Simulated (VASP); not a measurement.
# H10CO5 in VASP: a series of runs

H10CO5 is run at these levels: PBE; tasks: single point, molecular dynamics.

All numbers are computed with VASP 6.6.1; they aren't measurements. Logs are shortened: lines on timing, memory, paths and dates and some standing lists are left out, and cuts for length are marked.

### 1 The cell of the first run

The cell holds an amorphous packing of atoms, 16 atoms: a = 5.657 Å, b = 5.657 Å, c = 5.657 Å, α = 90.00°, β = 90.00°, γ = 90.00°.

### 2 Single point, PBE

The input, INCAR:

```
SYSTEM = H10CO5
  PREC = Accurate
  ENCUT = 520
  EDIFF = 1E-6
  ISMEAR = -1
  SIGMA = 0.02
  LREAL = Auto
  LASPH = .TRUE.
  NELM = 60
  ALGO = Normal
  ISIF = 2
  LWAVE = .FALSE.
  LCHARG = .FALSE.
  GGA = PE
  NBANDS = 36
```

The input, KPOINTS:

```
regular mesh
0
G
  1 1 1
  0 0 0
```

The input, POSCAR:

```
H10CO5
1.0
    5.6566530000      0.0000000000      0.0000000000
    0.0000000000      5.6566530000      0.0000000000
    0.0000000000      0.0000000000      5.6566530000
O H C
5 10 1
Direct
    0.7800195628      0.0188450662      0.4483746838
    0.8759420102      0.4163592853      0.9023533881
    0.4964419773      0.2517743266      0.1314204707
    0.1143785910      0.4824937998      0.3562000356
    0.3955165714      0.7625357256      0.8541623465
    0.8218640953     -0.1345672079      0.3780327342
    0.6755231406      0.1250916399      0.3576673344
    0.7941268450      0.3547857717      0.7478804162
    0.9061011874      0.5655110893      0.8683049853
    0.5647509225      0.3244498116      0.0034472682
    0.4012620184      0.1200533248      0.0433118312
    0.2177259238      0.3598064085      0.2870602103
   -0.0545905856      0.5079505496      0.3007255350
    0.3514445733      1.0427721128      0.6675855846
    0.4126291643      0.7509210835      0.4953989577
    0.3753456328      0.8432018015      0.6702903643
```

Potentials or basis: VASP PAW PBE potentials, release 64 (O, H, C).

On the command line:

```console
$ cat potpaw_PBE.64/O/POTCAR potpaw_PBE.64/H/POTCAR potpaw_PBE.64/C/POTCAR > POTCAR
$ mpirun -np 1 vasp_gam > vasp.out
```

OUTCAR:

```text
SYSTEM = H10CO5
   PREC = Accurate
   ENCUT = 520
   EDIFF = 1E-6
   ISMEAR = -1
   LREAL = Auto
   LASPH = .TRUE.
   NELM = 60
   ISIF = 2
   GGA = PE

 ion  position               nearest neighbor table
   1  0.780  0.019  0.448-   6 0.98   7 0.99
   2  0.876  0.416  0.902-   9 0.88   8 1.05
   3  0.496  0.252  0.131-  10 0.92  11 1.05
   4  0.114  0.482  0.356-  12 0.99  13 1.02
   5  0.396  0.763  0.854-  16 1.14
   6  0.822  0.865  0.378-   1 0.98
   7  0.676  0.125  0.358-   1 0.99
   8  0.794  0.355  0.748-   2 1.05
   9  0.906  0.566  0.868-   2 0.88
  10  0.565  0.324  0.003-   3 0.92
  11  0.401  0.120  0.043-   3 1.05
  12  0.218  0.360  0.287-   4 0.99
  13  0.945  0.508  0.301-   4 1.02
  14  0.351  0.043  0.668-  16 1.14
  15  0.413  0.751  0.495-  16 1.14
  16  0.375  0.843  0.670-  14 1.14  15 1.14   5 1.14

  LATTYP: Found a simple cubic cell.
 ALAT       =     5.6566530000

  Lattice vectors:

 A1 = (   5.6566530000,   0.0000000000,   0.0000000000)
 A2 = (   0.0000000000,   5.6566530000,   0.0000000000)
 A3 = (   0.0000000000,   0.0000000000,   5.6566530000)

Analysis of symmetry for initial positions (statically):
=====================================================================
 Subroutine PRICEL returns:
 Original cell was already a primitive cell.

 Routine SETGRP: Setting up the symmetry group for a
 simple cubic supercell.

 Subroutine GETGRP returns: Found  1 space group operations
 (whereof  1 operations were pure point group operations)
 out of a pool of 48 trial point group operations.

The static configuration has the point symmetry C_1 .

Analysis of symmetry for dynamics (positions and initial velocities):
=====================================================================
 Subroutine PRICEL returns:
 Original cell was already a primitive cell.

 Routine SETGRP: Setting up the symmetry group for a
 simple cubic supercell.

 Subroutine GETGRP returns: Found  1 space group operations
 (whereof  1 operations were pure point group operations)
 out of a pool of 48 trial point group operations.

The dynamic configuration has the point symmetry C_1 .

 Subroutine INISYM returns: Found  1 space group operations
 (whereof  1 operations are pure point group operations),
 and found     1 'primitive' translations

----------------------------------------------------------------------------------------

                                     Primitive cell

  volume of cell :     181.0000

  direct lattice vectors                    reciprocal lattice vectors
     5.656653000  0.000000000  0.000000000     0.176782985  0.000000000  0.000000000
     0.000000000  5.656653000  0.000000000     0.000000000  0.176782985  0.000000000
     0.000000000  0.000000000  5.656653000     0.000000000  0.000000000  0.176782985

  length of vectors
     5.656653000  5.656653000  5.656653000     0.176782985  0.176782985  0.176782985

  position of ions in fractional coordinates (direct lattice)
     0.780019563  0.018845066  0.448374684
     0.875942010  0.416359285  0.902353388
     0.496441977  0.251774327  0.131420471
     0.114378591  0.482493800  0.356200036
     0.395516571  0.762535726  0.854162346
     0.821864095  0.865432792  0.378032734
[... 8 lines left out ...]
     0.412629164  0.750921084  0.495398958
     0.375345633  0.843201802  0.670290364

  ion indices of the primitive-cell ions
   primitive index   ion index
                 1           1
                 2           2
                 3           3
                 4           4
                 5           5
                 6           6
[... 8 lines left out ...]
                15          15
                16          16

----------------------------------------------------------------------------------------

 KPOINTS: regular mesh

Automatic generation of k-mesh.
 Grid dimensions read from file:
 generate k-points for:    1    1    1

 Generating k-lattice:

  Cartesian coordinates                     Fractional coordinates (reciprocal lattice)
     0.176782985  0.000000000  0.000000000     1.000000000  0.000000000  0.000000000
     0.000000000  0.176782985  0.000000000     0.000000000  1.000000000  0.000000000
     0.000000000  0.000000000  0.176782985     0.000000000  0.000000000  1.000000000

  Length of vectors
     0.176782985  0.176782985  0.176782985

  Shift w.r.t. Gamma in fractional coordinates (k-lattice)
     0.000000000  0.000000000  0.000000000

 Subroutine IBZKPT returns following result:
 ===========================================

 Found      1 irreducible k-points:

 Following reciprocal coordinates:
            Coordinates               Weight
  0.000000  0.000000  0.000000      1.000000
   k-points           NKPTS =      1   k-points in BZ     NKDIM =      1   number of bands    NBANDS=     36
   number of dos      NEDOS =    301   number of ions     NIONS =     16
   total plane-waves  NPLWV =  74088
   dimension x,y,z NGX =    42 NGY =   42 NGZ =   42
   dimension x,y,z NGXF=    84 NGYF=   84 NGZF=   84
   ions per type =               5  10   1
   NGX,Y,Z   is equivalent  to a cutoff of  12.34, 12.34, 12.34 a.u.
   NGXF,Y,Z  is equivalent  to a cutoff of  24.69, 24.69, 24.69 a.u.
 SYSTEM =  H10CO5
   PREC   = accura    normal or accurate (medium, high low for compatibility)
   ISTART =      0    job   : 0-new  1-cont  2-samecut
   ICHARG =      2    charge: 1-file 2-atom 10-const
   ISPIN  =      1    spin polarized calculation?
   LNONCOLLINEAR =      F non collinear calculations
   LSORBIT =      F    spin-orbit coupling
   LASPH  =      T    aspherical Exc in radial PAW
   ENCUT  =  520.0 eV  38.22 Ry    6.18 a.u.  10.52 10.52 10.52*2*pi/ulx,y,z
   NELM   =     60;   NELMIN=  2; NELMDL= -5     # of ELM steps
   EDIFF  = 0.1E-05   stopping-criterion for ELM
   LREAL  =      T    real-space projection
   EDIFFG = 0.1E-04   stopping-criterion for IOM
   NSW    =      0    number of steps for IOM
   IBRION =     -1    ionic relax: 0-MD 1-quasi-New 2-CG
   NFREE  =      0    steps in history (QN), initial steepest desc. (CG)
   ISIF   =      2    stress and relaxation
   ISYM   =      2    0-nonsym 1-usesym 2-fastsym
   POTIM  = 0.5000    time-step for ionic-motion
   TEBEG  =    0.0;   TEEND  =   0.0 temperature during run
   PSTRESS=    0.0 pullay stress
   NELECT =      44.0000    total number of electrons
   NUPDOWN=      -1.0000    fix difference up-down
   EMIN   =  10.00;   EMAX   =-10.00  energy-range for DOS
   EFERMI =   0.00;   METHOD = LEGACY
   ISMEAR =    -1;   SIGMA  =   0.02  broadening in eV -4-tet -1-fermi 0-gaus
   EFERMI_NEDOS =   21; number of points for ismear=-14 and -15
   IALGO  =     38    algorithm
   IMIX   =      4    mixing-type and parameters
     AMIX     =   0.40;   BMIX     =  1.00
     AMIX_MAG =   1.60;   BMIX_MAG =  1.00
  volume/ion in A,a.u.               =      11.31        76.34
  Fermi-wavevector in a.u.,A,eV,Ry     =   1.021722  1.930775 14.203344  1.043916
  Thomas-Fermi vector in A             =   2.155362
   LORBIT       =      0    0 simple, 1 ext, 2 COOP (PROOUT), +10 PAW based schemes
   GGA     = PE    functional components
   LHFCALC =     F    Hartree Fock is set to
   AEXX    =    0.0000 exact exchange contribution
   IVDW    =     0    specifies the selected vdW correction
   LEPSILON=     F    determine dielectric tensor
   LRPA    =     F    only Hartree local field effects (RPA)
 non-spin polarized calculation
  energy-cutoff  :      520.00
  volume of cell :      181.00
 maximum number of plane-waves:      2473
 NGX is ok and might be reduce to    42
   NGX = 21   NGY = 21   NGZ = 21

 number of electron      44.0000003 magnetization

 Free energy of the ion-electron system (eV)
  ---------------------------------------------------
  ext. energy  EPLUGINS =         0.00000000
  ---------------------------------------------------
  free energy    TOTEN  =       -78.57299820 eV

  energy without entropy =      -78.57299820  energy(sigma->0) =      -78.57299820

 E-fermi :  -2.3667     XC(G=0):  -6.6110

 val. band max:       -2.9544989662   @ k =   0.0000   0.0000   0.0000
 cond. band min:       0.6959693938   @ k =   0.0000   0.0000   0.0000
 fundamental gap:      3.6504683600
 Fermi energy:        -2.3666754916

 k-point     1 :       0.0000    0.0000    0.0000
  band No.  band energies     occupation
      1     -24.7305      2.00000
      2     -22.9587      2.00000
      3     -22.5819      2.00000
      4     -21.7021      2.00000
      5     -21.0172      2.00000
      6     -11.9154      2.00000
[... 26 lines left out ...]
     33       7.2964      0.00000
     34       7.7561      0.00000
 [bands above 34 left out]

------------------------ aborting loop because EDIFF is reached ----------------------------------------

  FORCE on cell =-STRESS in cart. coord.  units (eV):
  Direction    XX          YY          ZZ          XY          YZ          ZX
  --------------------------------------------------------------------------------------
  -------------------------------------------------------------------------------------
  Total       -2.6386155      4.7902634      7.9054554      2.8672429     -9.0726903     -2.5753318
  in kB      -23.3565171     42.4024904     69.9775708     25.3802828    -80.3097089    -22.7963413
  external PRESSURE =      29.6745147 kB  Pullay stress =       0.0000000 kB

 VOLUME and BASIS-vectors are now :
 -----------------------------------------------------------------------------
  energy-cutoff  :      520.00
  volume of cell :      181.00
      direct lattice vectors                 reciprocal lattice vectors
     5.656653000  0.000000000  0.000000000     0.176782985  0.000000000  0.000000000
     0.000000000  5.656653000  0.000000000     0.000000000  0.176782985  0.000000000
     0.000000000  0.000000000  5.656653000     0.000000000  0.000000000  0.176782985

 POSITION                                       TOTAL-FORCE (eV/Angst)
 -----------------------------------------------------------------------------------
      4.41230      0.10660      2.53630         0.525365     -0.317970      1.282328
      4.95490      2.35520      5.10430        -2.798972     -6.803760     -1.286106
      2.80820      1.42420      0.74340        -3.545701     -3.936161      1.371424
      0.64700      2.72930      2.01490        -1.213145      1.241242      0.777506
      2.23730      4.31340      4.83170         0.564460     -4.252096      7.278767
      4.64900      4.89545      2.13840        -0.560082      1.161933     -0.277120
[... 8 lines left out ...]
      2.33410      4.24770      2.80230        -0.614469      0.204850      0.497061
      2.12320      4.76970      3.79160         0.394904      4.421227     -7.070259
 -----------------------------------------------------------------------------------
    total drift:                               -0.011812     -0.001508     -0.007637

  FREE ENERGIE OF THE ION-ELECTRON SYSTEM (eV)
  ---------------------------------------------------
  free  energy   TOTEN  =       -78.5729982000 eV

  energy  without entropy=      -78.5729982000  energy(sigma->0) =      -78.57299820
```

It took 16 s on 1 thread of Intel Xeon Platinum 8259CL at 2.50GHz (Skylake/Cascade Lake), shared host; peak memory 0.24 GiB.

What came out:

```
Free energy            : -78.5730 eV
Pressure               : 3.0 GPa
Largest force          : 8.449 eV/Å
Band gap on the k mesh : 3.65 eV
```

Forces on the atoms (eV/Å):
```
O    0.525 -0.318  1.282
O   -2.799 -6.804 -1.286
O   -3.546 -3.936  1.371
O   -1.213  1.241  0.778
O    0.564 -4.252  7.279
H   -0.560  1.162 -0.277
H    0.210 -0.906 -0.977
H    1.664  0.678  2.122
H    1.425  6.074 -1.364
H    1.977  2.260 -2.302
H    1.197  1.354  1.616
H   -1.100  0.423 -0.625
H    2.314 -1.448 -0.164
H   -0.440 -0.154 -0.879
H   -0.614  0.205  0.497
C    0.395  4.421 -7.070
```

Caveat: the k points lie up to 1.11 Å⁻¹ apart.

[end of part 1 of 2]
